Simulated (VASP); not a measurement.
Computed with RPBE GGA, VASP's PBE PAW potentials (set 64) (plane waves; VASP).

Input for VASP

### INCAR
```
LASPH=T
ISIF=2
NEDOS=601
ALGO=Normal
SYSTEM=Cu3Au
LWAVE=F
GGA=RP
LEFG=T
LMAXMIX=6   ! l cut-off of mixed one-centre charges
ENCUT=520   ! plane-wave cut-off (eV)
LCHARG=T
LORBIT=11   ! lm-projected
PREC=Accurate
LREAL=F
ISMEAR=-5
EDIFF=1E-7   ! SCF stop (eV)
NELM=100
```

POSCAR:
```
Cu3Au
3.8233920
  1.0000000952   0.0000000000   0.0000000000
  0.0000000000   1.0000000952   0.0000000000
  0.0000000000   0.0000000000   1.0000000952
Cu Au
3 1
Cart
  0.0000000000   0.5000000476   0.5000000476
  0.5000000476   0.0000000000   0.5000000476
  0.5000000476   0.5000000476   0.0000000000
  0.0000000000   0.0000000000   0.0000000000
```

File KPOINTS:
```
Automatic mesh
0
Gamma
9 9 9
0 0 0
```

POTCAR, in this order: Cu Au (PBE.64 set). Program: vasp_std.

What VASP printed:

**OSZICAR**
```
       N       E                     dE             d eps       ncg     rms          rms(c)
DAV:   1     0.362417101006E+03    0.36242E+03   -0.20577E+04  1836   0.269E+03
DAV:   2     0.219710872184E+02   -0.34045E+03   -0.33188E+03  1822   0.449E+02
DAV:   3    -0.135434190171E+02   -0.35515E+02   -0.33933E+02  2410   0.179E+02
DAV:   4    -0.148295604935E+02   -0.12861E+01   -0.12728E+01  2580   0.369E+01
DAV:   5    -0.148423870920E+02   -0.12827E-01   -0.12804E-01  2606   0.332E+00    0.140E+01
DAV:   6    -0.136718946226E+02    0.11705E+01   -0.24155E+01  2080   0.110E+02    0.720E+00
DAV:   7    -0.126194577837E+02    0.10524E+01   -0.62941E+00  2232   0.827E+01    0.429E+00
DAV:   8    -0.126247475092E+02   -0.52897E-02   -0.46282E-01  2452   0.740E+00    0.301E+00
DAV:   9    -0.126390493647E+02   -0.14302E-01   -0.38667E-01  2800   0.150E+01    0.229E+00
DAV:  10    -0.125986665980E+02    0.40383E-01   -0.20303E-01  2926   0.125E+01    0.149E-01
DAV:  11    -0.126000713194E+02   -0.14047E-02   -0.19061E-02  2590   0.158E+00    0.237E-01
DAV:  12    -0.125997887029E+02    0.28262E-03   -0.38620E-04  2618   0.223E-01    0.105E-01
DAV:  13    -0.125996237637E+02    0.16494E-03   -0.23232E-04  2662   0.161E-01    0.206E-02
DAV:  14    -0.125996128932E+02    0.10870E-04   -0.25104E-05  2294   0.530E-02    0.122E-02
DAV:  15    -0.125996094123E+02    0.34809E-05   -0.76308E-07  2008   0.130E-02    0.440E-03
DAV:  16    -0.125996097068E+02   -0.29444E-06   -0.15073E-07  1174   0.836E-03    0.133E-03
DAV:  17    -0.125996096859E+02    0.20849E-07   -0.39207E-08  1012   0.336E-03
   1 F= -.12599610E+02 E0= -.12599610E+02  d E =0.000000E+00
```

### OUTCAR
```
------------------------ aborting loop because EDIFF is reached ----------------------------------------
  FORCE on cell =-STRESS in cart. coord.  units (eV):
  Direction    XX          YY          ZZ          XY          YZ          ZX
  --------------------------------------------------------------------------------------
  Total       -0.0101196     -0.0101196     -0.0101196     -0.0000000      0.0000000     -0.0000000
  in kB       -0.2900852     -0.2900852     -0.2900852     -0.0000000      0.0000000     -0.0000000
  external PRESSURE =      -0.2900852 kB  Pullay stress =       0.0000000 kB
  volume of cell :       55.89
      direct lattice vectors                 reciprocal lattice vectors
     3.823392364  0.000000000  0.000000000     0.261547836  0.000000000  0.000000000
     0.000000000  3.823392364  0.000000000     0.000000000  0.261547836  0.000000000
     0.000000000  0.000000000  3.823392364     0.000000000  0.000000000  0.261547836
  FREE ENERGIE OF THE ION-ELECTRON SYSTEM (eV)
  ---------------------------------------------------
  free  energy   TOTEN  =       -12.5996096859 eV

  energy  without entropy=      -12.5996096859  energy(sigma->0) =      -12.59960969

 total charge

# of ion       s       p       d       tot
------------------------------------------
    1        0.391   0.305   9.193   9.888
    2        0.391   0.305   9.193   9.888
    3        0.391   0.305   9.193   9.888
    4        0.631   0.431   8.665   9.727
--------------------------------------------------
tot          1.803   1.345  36.243  39.392

 Electric field gradients after diagonalization (V/A^2)
 (convention: |V_zz| > |V_xx| > |V_yy|)
----------------------------------------------------------------------
 ion       V_xx      V_yy      V_zz     asymmetry (V_yy - V_xx)/ V_zz
----------------------------------------------------------------------
   1      -8.425    -8.425    16.851       0.000
   2      -8.425    -8.425    16.851       0.000
   3      -8.425    -8.425    16.851       0.000
   4       0.000     0.000    -0.000       0.528
```
(Selected blocks of OUTCAR.)

For a metal the tetrahedron method with Blöchl corrections gives inexact stress and forces.

The compound is Cu3Au in the L1_2 structure. It was relaxed first, which changed the volume by +6 %.
